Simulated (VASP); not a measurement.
Calculation: PBE GGA, VASP's PBE PAW potentials (set 64) (plane waves; VASP).

A VASP calculation is set up with these files.

### INCAR
```
SYSTEM = Li2S
PREC = Accurate
ENCUT = 520
EDIFF = 1E-7
NELM = 100
ALGO = Normal
LREAL = .FALSE.
LASPH = .TRUE.
ISMEAR = -5
GGA = PE
LWAVE = .FALSE.
LCHARG = .TRUE.
LORBIT = 11
NEDOS = 601
ISIF = 2
LEFG = .TRUE.
```

### POSCAR
```
Li2S
1
   -0.0000000000     2.8548365998     2.8548365998
    2.8548365998     0.0000000000     2.8548365998
    2.8548365998     2.8548365998    -0.0000000000
Li S
2 1
Direct
  0.2500000000   0.2500000000   0.2500000000
  0.7500000000   0.7500000000   0.7500000000
  0.0000000000   0.0000000000   1.0000000000
```

**KPOINTS**
```
Automatic mesh
0
Gamma
8 8 8
0 0 0
```

POTCAR, in this order: Li_sv S (PBE.64 set). Program: vasp_std.

What VASP printed:

### OSZICAR
```
       N       E                     dE             d eps       ncg     rms          rms(c)
DAV:   1     0.412938161894E+02    0.41294E+02   -0.59133E+03   580   0.117E+03
DAV:   2    -0.611587984683E+01   -0.47410E+02   -0.45750E+02   740   0.200E+02
DAV:   3    -0.119883037406E+02   -0.58724E+01   -0.58547E+01   944   0.575E+01
DAV:   4    -0.122949625036E+02   -0.30666E+00   -0.30642E+00   888   0.138E+01
DAV:   5    -0.123004291481E+02   -0.54666E-02   -0.54663E-02   868   0.185E+00    0.386E+00
DAV:   6    -0.119992602516E+02    0.30117E+00   -0.67745E-01   616   0.371E+00    0.294E+00
DAV:   7    -0.119849181984E+02    0.14342E-01   -0.19748E-01   802   0.220E+00    0.177E+00
DAV:   8    -0.119961305902E+02   -0.11212E-01   -0.34735E-02   758   0.129E+00    0.560E-01
DAV:   9    -0.119954053147E+02    0.72528E-03   -0.24918E-03   766   0.288E-01    0.219E-01
DAV:  10    -0.119960252143E+02   -0.61990E-03   -0.14485E-03   636   0.237E-01    0.124E-01
DAV:  11    -0.119960201906E+02    0.50238E-05   -0.71267E-05   862   0.658E-02    0.331E-02
DAV:  12    -0.119960272112E+02   -0.70206E-05   -0.10743E-05   646   0.243E-02    0.378E-03
DAV:  13    -0.119960269132E+02    0.29805E-06   -0.14356E-06   936   0.904E-03    0.649E-03
DAV:  14    -0.119960266236E+02    0.28953E-06   -0.21509E-07   582   0.407E-03    0.167E-03
DAV:  15    -0.119960267265E+02   -0.10286E-06   -0.40232E-08   366   0.216E-03    0.188E-04
DAV:  16    -0.119960267298E+02   -0.33150E-08   -0.64812E-09   336   0.961E-04
   1 F= -.11996027E+02 E0= -.11996027E+02  d E =0.000000E+00
```

### OUTCAR
```
------------------------ aborting loop because EDIFF is reached ----------------------------------------
  FORCE on cell =-STRESS in cart. coord.  units (eV):
  Direction    XX          YY          ZZ          XY          YZ          ZX
  --------------------------------------------------------------------------------------
  Total       -0.0509673     -0.0509673     -0.0509673      0.0000000      0.0000000      0.0000000
  in kB       -1.7548048     -1.7548048     -1.7548048      0.0000000      0.0000000      0.0000000
  external PRESSURE =      -1.7548048 kB  Pullay stress =       0.0000000 kB
  volume of cell :       46.53
      direct lattice vectors                 reciprocal lattice vectors
     0.000000000  2.854836600  2.854836600    -0.175141372  0.175141372  0.175141372
     2.854836600  0.000000000  2.854836600     0.175141372 -0.175141372  0.175141372
     2.854836600  2.854836600  0.000000000     0.175141372  0.175141372 -0.175141372
 POSITION                                       TOTAL-FORCE (eV/Angst)
 -----------------------------------------------------------------------------------
      1.42742      1.42742      1.42742         0.000000      0.000000      0.000000
      4.28225      4.28225      4.28225        -0.000000     -0.000000     -0.000000
      0.00000      0.00000      0.00000         0.000000      0.000000      0.000000
 -----------------------------------------------------------------------------------
    total drift:                                0.000000     -0.000000      0.000000
  FREE ENERGIE OF THE ION-ELECTRON SYSTEM (eV)
  ---------------------------------------------------
  free  energy   TOTEN  =       -11.9960267298 eV

  energy  without entropy=      -11.9960267298  energy(sigma->0) =      -11.99602673

 total charge

# of ion       s       p       d       tot
------------------------------------------
    1        2.021   0.056   0.000   2.077
    2        2.021   0.056   0.000   2.077
    3        1.302   2.490   0.000   3.792
--------------------------------------------------
tot          5.343   2.603   0.000   7.946
```
(Selected blocks of OUTCAR.)

**OUTCAR**
```
 val. band max:        1.4272097757   @ k =   0.0000   0.0000   0.0000

 cond. band min:       4.8195411063   @ k =   0.5000   0.5000   0.0000


 Fermi energy:         1.4751826546

 k-point     1 :       0.0000    0.0000    0.0000
  band No.  band energies     occupation
      1     -42.7644      2.00000
      2     -42.7228      2.00000
      3      -9.5794      2.00000
      4       1.4272      2.00000
      5       1.4272      2.00000
      6       1.4272      2.00000
      7       5.6721      0.00000
      8       7.6536      0.00000
      9       7.6536      0.00000
     10       7.6536      0.00000

 k-point     2 :       0.1250    0.0000    0.0000
  band No.  band energies     occupation
      1     -42.7628      2.00000
      2     -42.7243      2.00000
      3      -9.5234      2.00000
      4       0.8361      2.00000
      5       1.3403      2.00000
      6       1.3403      2.00000
      7       6.1029      0.00000
      8       7.8875      0.00000
      9       7.8875      0.00000
     10       7.9988      0.00000

 k-point     3 :       0.2500    0.0000    0.0000
  band No.  band energies     occupation
      1     -42.7580      2.00000
      2     -42.7285      2.00000
      3      -9.3799      2.00000
      4      -0.2453      2.00000
      5       1.1518      2.00000
      6       1.1518      2.00000
      7       6.7752      0.00000
      8       8.2114      0.00000
      9       8.2114      0.00000
     10       8.8280      0.00000

 k-point     4 :       0.3750    0.0000    0.0000
  band No.  band energies     occupation
      1     -42.7509      2.00000
      2     -42.7350      2.00000
      3      -9.2224      2.00000
      4      -1.1040      2.00000
      5       0.9872      2.00000
      6       0.9872      2.00000
      7       7.2975      0.00000
      8       8.1138      0.00000
      9       8.1138      0.00000
     10       9.5480      0.00000

 k-point     5 :       0.5000    0.0000    0.0000
...
```

The compound is Li2S in the antifluorite structure. It was relaxed first.
